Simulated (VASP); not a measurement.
# Dielectric function of GaN

Aim: the dielectric function of GaN for independent particles, and its static limit with local fields. The cell is of the zinc-blende type, one of the forms listed for this formula. The start is a computed cell from the Materials Project.

Method: PBE; plane waves and PAW (Ga_d, N), in the first sound run; inputs show where later runs differ, in VASP 6.6.1.

## Step 1: Starting point

The structure is cubic, space group F-43m (No. 216). The conventional cell has a = 4.507 Å, b = 4.507 Å, c = 4.507 Å, α = 90.00°, β = 90.00°, γ = 90.00°. Ga has 4 N at 1.95 Å nearest. Nearest to N lie 4 Ga at 1.95 Å. Farther neighbours and most contacts between anions are not listed.

As a file:

```xyz
2
Lattice="0.0000 2.2535 2.2535 2.2535 0.0000 2.2535 2.2535 2.2535 0.0000" Properties=species:S:1:pos:R:3 pbc="T T T"
Ga    0.0000    0.0000    0.0000
N     1.1268    1.1268    1.1268
```

## Step 2: Ground state

The ground state comes first.

Input file INCAR:

```
SYSTEM = GaN
PREC = Accurate
ENCUT = 520
EDIFF = 1E-07
NELM = 100
ISMEAR = 0
SIGMA = 0.05
LREAL = .FALSE.
ALGO = Normal
GGA = PE
NBANDS = 15
LORBIT = 11
LWAVE = .FALSE.
LCHARG = .FALSE.
KPAR = 4
```

Input file POSCAR:

```
GaN
1.0
    0.0000000000      2.2535006075      2.2535006075
    2.2535006075      0.0000000000      2.2535006075
    2.2535006075      2.2535006075      0.0000000000
Ga N
1 1
Direct
    0.0000000000      0.0000000000      0.0000000000
    0.2500000000      0.2500000000      0.2500000000
```

Input file KPOINTS:

```
Automatic mesh
0
Gamma
9 9 9
0 0 0
```

The projector-augmented-wave data sets are Ga_d and N (PBE family, release 64).

Started as:

```console
mpirun -np 4 vasp_std
```

Output:

```text
[banner, memory and clock lines left out]
running    4 mpi-ranks, on    1 nodes
 distrk:  each k-point on    1 cores,    4 groups
 distr:  one band on    1 cores,    1 groups

 POSCAR found type information on POSCAR GaN
 POSCAR found :  2 types and       2 ions
 LDA part: xc-table for (Slater+PW92), standard interpolation
 POSCAR, INCAR and KPOINTS ok, starting setup
 FFT: planning ... GRIDC
 FFT: planning ... GRID_SOFT
 FFT: planning ... GRID
 WAVECAR not read
 entering main loop
       N       E                     dE             d eps       ncg     rms          rms(c)
DAV:   1     0.831941864318E+02    0.83194E+02   -0.92919E+03  1162   0.212E+03
DAV:   2    -0.814802461242E+01   -0.91342E+02   -0.85501E+02  1148   0.339E+02
DAV:   3    -0.140679763171E+02   -0.59200E+01   -0.58929E+01  1225   0.746E+01
DAV:   4    -0.141427698450E+02   -0.74794E-01   -0.74784E-01  1288   0.898E+00
DAV:   5    -0.141437705819E+02   -0.10007E-02   -0.10007E-02  1239   0.953E-01    0.772E+00
DAV:   6    -0.121377719297E+02    0.20060E+01   -0.51660E+00  1575   0.423E+01    0.268E+00
DAV:   7    -0.121473630312E+02   -0.95911E-02   -0.32292E-01  1127   0.697E+00    0.177E+00
DAV:   8    -0.121435131829E+02    0.38498E-02   -0.59114E-02  1155   0.349E+00    0.795E-01
DAV:   9    -0.121391704487E+02    0.43427E-02   -0.15776E-02  1608   0.296E+00    0.198E-01
DAV:  10    -0.121395078352E+02   -0.33739E-03   -0.16061E-03  1244   0.597E-01    0.993E-02
DAV:  11    -0.121394216431E+02    0.86192E-04   -0.28455E-04  1539   0.272E-01    0.775E-03
DAV:  12    -0.121394274078E+02   -0.57647E-05   -0.28701E-05  1204   0.574E-02    0.915E-03
DAV:  13    -0.121394272140E+02    0.19383E-06   -0.94788E-07  1408   0.110E-02    0.243E-03
DAV:  14    -0.121394271526E+02    0.61383E-07   -0.40498E-08   847   0.229E-03
   1 F= -.12139427E+02 E0= -.12139427E+02  d E =-.123303E-19
```

Run time: 2 s. Hardware: 4 MPI ranks of Intel Xeon 6975P-C (Granite Rapids), shared host; peak memory 0.5 GiB.

Lines that name or quote the potential files are left out of all logs, and their timing lines are given in words.

OUTCAR, selected parts (step 2):

```text
ion  position               nearest neighbor table
   1  0.000  0.000  0.000-   2 1.95   2 1.95   2 1.95   2 1.95
   2  0.250  0.250  0.250-   1 1.95   1 1.95   1 1.95   1 1.95

  LATTYP: Found a face centered cubic cell.
 ALAT       =     4.5070012150

 Subroutine GETGRP returns: Found 24 space group operations
 (whereof 24 operations were pure point group operations)

The static configuration has the point symmetry T_d .

 Found     35 irreducible k-points:

   k-points           NKPTS =     35   k-points in BZ     NKDIM =     35   number of bands    NBANDS=     15

   dimension x,y,z NGX =    24 NGY =   24 NGZ =   24
   dimension x,y,z NGXF=    48 NGYF=   48 NGZF=   48

   ENCUT  =  520.0 eV  38.22 Ry    6.18 a.u.   5.93  5.93  5.93*2*pi/ulx,y,z

   NELECT =      18.0000    total number of electrons

 k-points in reciprocal lattice and weights: Automatic mesh
   0.00000000  0.00000000  0.00000000       0.001
   0.11111111  0.00000000  0.00000000       0.011
   0.22222222  0.00000000  0.00000000       0.011
   0.33333333  0.00000000  0.00000000       0.011
   0.44444444  0.00000000  0.00000000       0.011
   0.11111111  0.11111111  0.00000000       0.008
   0.22222222  0.11111111  0.00000000       0.033
   0.33333333  0.11111111  0.00000000       0.033
   0.44444444  0.11111111  0.00000000       0.033
[...]
-0.33333333  0.44444444  0.11111111       0.033
  -0.33333333  0.44444444  0.22222222       0.033

 average (electrostatic) potential at core
       1 -63.5201       2 -62.0801

 E-fermi :   5.5835

 k-point     1 :       0.0000    0.0000    0.0000
  band No.  band energies     occupation
    ...
      5      -7.8435      2.00000
      6      -7.8435      2.00000
      7       5.2802      2.00000
      8       5.2802      2.00000
      9       5.2802      2.00000
     10       7.0033      0.00000
     11      15.5763      0.00000
     12      15.5764      0.00000
     13      15.5764      0.00000
     14      22.8852      0.00000
    ...

 k-point     2 :       0.1111    0.0000    0.0000
  band No.  band energies     occupation
    ...
      5      -7.8449      2.00000
      6      -7.8449      2.00000
      7       3.9939      2.00000
      8       5.1503      2.00000
      9       5.1503      2.00000
     10       7.9915      0.00000
     11      14.9888      0.00000
     12      15.7721      0.00000
     13      15.7721      0.00000
     14      22.6949      0.00000
    ...

 k-point     3 :       0.2222    0.0000    0.0000
  band No.  band energies     occupation
    ...
      5      -7.8418      2.00000
      6      -7.8418      2.00000
      7       1.9506      2.00000
      8       4.8444      2.00000
      9       4.8444      2.00000
     10       9.1327      0.00000
     11      14.1793      0.00000
     12      16.0296      0.00000
     13      16.0296      0.00000
     14      21.5195      0.00000
    ...

  Total        0.7176021      0.7176021      0.7176021     -0.0000000      0.0000000     -0.0000000
  in kB       50.2332435     50.2332435     50.2332435     -0.0000000      0.0000000     -0.0000000
  external PRESSURE =      50.2332435 kB  Pullay stress =       0.0000000 kB

  energy-cutoff  :      520.00
  volume of cell :       22.89
      direct lattice vectors                 reciprocal lattice vectors
     0.000000000  2.253500607  2.253500607    -0.221877020  0.221877020  0.221877020
     2.253500607  0.000000000  2.253500607     0.221877020 -0.221877020  0.221877020
     2.253500607  2.253500607  0.000000000     0.221877020  0.221877020 -0.221877020

 POSITION                                       TOTAL-FORCE (eV/Angst)
 -----------------------------------------------------------------------------------
      0.00000      0.00000      0.00000         0.000000      0.000000      0.000000
      1.12675      1.12675      1.12675        -0.000000     -0.000000     -0.000000
 -----------------------------------------------------------------------------------
    total drift:                                0.000002      0.000002      0.000002

  FREE ENERGIE OF THE ION-ELECTRON SYSTEM (eV)
  ---------------------------------------------------
  free  energy   TOTEN  =       -12.1394271526 eV

  energy  without entropy=      -12.1394271526  energy(sigma->0) =      -12.13942715

 total charge
# of ion       s       p       d       tot
------------------------------------------
    1        0.790   0.899  10.178  11.867
    2        1.225   2.518   0.000   3.743
--------------------------------------------------
tot          2.015   3.417  10.178  15.610

[... 3 further parts left out ...]
```

The gap is read on the k-mesh alone, so it is an upper bound where the band edges lie off the mesh.

Numbers from this step:

| Property | Result |
| --- | --- |
| free energy (TOTEN) | -12.14 eV |
| Fermi energy | 5.583 eV |
| pressure | 5.023 GPa |
| gap on the k-mesh | 1.723 eV |
| least direct gap on the k-mesh | 1.723 eV |

The cell has a gap of 1.72 eV on this mesh and a pressure of +5.0 GPa, which holds the misfit of the given cell and coordinates with this functional, and any error of cutoff, mesh and data sets. Spin-orbit coupling is left out, which can shift or reorder these edges.

## Step 3: Spectrum

LOPTICS sums the direct transitions; the mesh is finer and NBANDS larger than for the ground state.

INCAR: that of step 2 with these lines changed.

```diff
@@ -10,4 +10,3 @@
 GGA = PE
-NBANDS = 15
-LORBIT = 11
+NBANDS = 24
 LWAVE = .FALSE.
@@ -15 +14,4 @@
 KPAR = 4
+LOPTICS = .TRUE.
+NEDOS = 2000
+CSHIFT = 0.1
```

POSCAR is that of step 2.

Input file KPOINTS:

```
Automatic mesh
0
Gamma
13 13 13
0 0 0
```

Started as:

```console
mpirun -np 4 vasp_std
```

Output:

```text
[... set-up lines as in an earlier step ...]
 entering main loop
       N       E                     dE             d eps       ncg     rms          rms(c)
DAV:   1     0.107043697809E+03    0.10704E+03   -0.80427E+03  5000   0.135E+03
DAV:   2    -0.441768701403E+01   -0.11146E+03   -0.10131E+03  4432   0.319E+02
DAV:   3    -0.140251183286E+02   -0.96074E+01   -0.95287E+01  4784   0.639E+01
DAV:   4    -0.141429609248E+02   -0.11784E+00   -0.11782E+00  4552   0.756E+00
DAV:   5    -0.141437909205E+02   -0.83000E-03   -0.82999E-03  5056   0.612E-01    0.772E+00
DAV:   6    -0.121441423932E+02    0.19996E+01   -0.28478E+00  6504   0.264E+01    0.272E+00
DAV:   7    -0.121478000123E+02   -0.36576E-02   -0.26040E-01  4464   0.421E+00    0.175E+00
DAV:   8    -0.121421958469E+02    0.56042E-02   -0.42803E-02  4760   0.165E+00    0.721E-01
DAV:   9    -0.121393025804E+02    0.28933E-02   -0.49948E-03  5088   0.129E+00    0.207E-01
DAV:  10    -0.121396361603E+02   -0.33358E-03   -0.80333E-04  4664   0.207E-01    0.126E-01
DAV:  11    -0.121396127248E+02    0.23435E-04   -0.46012E-05  5440   0.669E-02    0.221E-02
DAV:  12    -0.121396126546E+02    0.70248E-07   -0.55762E-06  4752   0.162E-02    0.535E-03
DAV:  13    -0.121396124934E+02    0.16123E-06   -0.39078E-07  5184   0.120E-02    0.593E-04
DAV:  14    -0.121396124774E+02    0.15993E-07   -0.54922E-08  2904   0.147E-03
   1 F= -.12139612E+02 E0= -.12139612E+02  d E =-.352415E-11
 optical routines
 imaginary and real dielectric function
 recalculating local potential from charge density
 direction            1
 direction            2
 direction            3
```

Wall time 4.6 s (4 MPI ranks); peak memory 0.79 GiB.

From OUTCAR (step 3):

```text
The static configuration has the point symmetry T_d .

 Found     84 irreducible k-points:

   k-points           NKPTS =     84   k-points in BZ     NKDIM =     84   number of bands    NBANDS=     24

   NELECT =      18.0000    total number of electrons

 E-fermi :   5.4812

 k-point     1 :       0.0000    0.0000    0.0000
  band No.  band energies     occupation
    ...
      5      -7.8435      2.00000
      6      -7.8435      2.00000
      7       5.2799      2.00000
      8       5.2799      2.00000
      9       5.2799      2.00000
     10       7.0031      0.00000
     11      15.5763      0.00000
     12      15.5763      0.00000
     13      15.5763      0.00000
     14      22.8852      0.00000
    ...

 k-point     2 :       0.0769    0.0000    0.0000
  band No.  band energies     occupation
    ...
      5      -7.8444      2.00000
      6      -7.8444      2.00000
      7       4.5488      2.00000
      8       5.2156      2.00000
      9       5.2156      2.00000
     10       7.5915      0.00000
     11      15.2598      0.00000
     12      15.6780      0.00000
     13      15.6780      0.00000
     14      23.0228      0.00000
    ...

  Total        0.7196855      0.7196855      0.7196855      0.0000000      0.0000000      0.0000000
  in kB       50.3790867     50.3790867     50.3790867      0.0000000      0.0000000      0.0000000
  external PRESSURE =      50.3790867 kB  Pullay stress =       0.0000000 kB

 POSITION                                       TOTAL-FORCE (eV/Angst)
 -----------------------------------------------------------------------------------
      0.00000      0.00000      0.00000        -0.000000      0.000000     -0.000000
      1.12675      1.12675      1.12675         0.000000     -0.000000      0.000000
 -----------------------------------------------------------------------------------
    total drift:                                0.000002      0.000002      0.000001

  FREE ENERGIE OF THE ION-ELECTRON SYSTEM (eV)
  ---------------------------------------------------
  free  energy   TOTEN  =       -12.1396124774 eV

  energy  without entropy=      -12.1396124774  energy(sigma->0) =      -12.13961248

 plasma frequency squared (from intraband transitions) (eV^2)
  --------------------------------------------------------------------------------------
       0.000      -0.000       0.000
      -0.000       0.000      -0.000
      -0.000      -0.000       0.000

[... 6 parts as in an earlier step ...]

[... 6 further parts left out ...]
```

These are independent-particle spectra without excitons or local fields, and fine structure depends on the mesh and on CSHIFT.

This step gave:

| Property | Result |
| --- | --- |
| Fermi energy | 5.481 eV |
| pressure | 5.038 GPa |

The imaginary dielectric function, xx has structure finer than the step of the table below, so its rows give means over 1 eV, whole bins alone (the curve runs from 0 to 25.0 eV). Peaks (eV: height): 3.6: 2.61, 5.4: 4.43, 6.1: 7.38, 7.2: 8.98, 7.7: 7.81, 9.1: 7.92, 11.4: 6.72.

Absorption under the direct gap is the tail of the CSHIFT broadening, and fine structure depends on the mesh. Table of imaginary dielectric function, xx by photon energy; means over each step:

```csv
photon energy (eV),"imaginary dielectric function, xx"
1,0.0720
2,0.873
3,1.45
4,1.95
5,3.00
6,5.57
7,7.79
8,5.55
9,6.64
10,6.01
11,5.49
12,4.97
13,2.68
14,1.56
15,0.992
16,0.816
17,0.778
18,0.744
19,0.557
20,0.413
21,0.560
22,0.389
23,0.519
24,0.489
```

The real dielectric function, xx by photon energy:

photon energy (eV), real dielectric function, xx and a bar from the least value:
```
        0       6.02 #########################
        1       6.24 #########################
        2       6.70 ###########################
        3       6.63 ##########################
        4       6.33 ##########################
        5       7.64 #############################
        6       7.93 ##############################
        7       4.43 ####################
        8      -0.19 #######
        9       3.53 ##################
       10      -0.69 ######
       11       0.22 ########
       12      -2.78 
       13      -2.46 #
       14      -1.68 ###
       15      -1.09 #####
       16      -0.66 ######
       17      -0.34 #######
       18      -0.22 #######
       19      -0.17 #######
       20       0.16 ########
       21       0.18 ########
       22       0.26 #########
       23       0.54 #########
       24       0.34 #########
```

(Continued in part 2 of 3.)

[Lines on the potential files, build, host, timing and source positions are cut from VASP's logs without a mark.]

[Logs are printed without paths, hosts, clocks, repeated set-up lines and the standing remarks that a program may print on its own settings, such as how far it seeks lower states.]

[Hosts, paths, dates, database ids (printed as entryN), source tags and the programs' standing remarks are cut or masked in the printed files.]
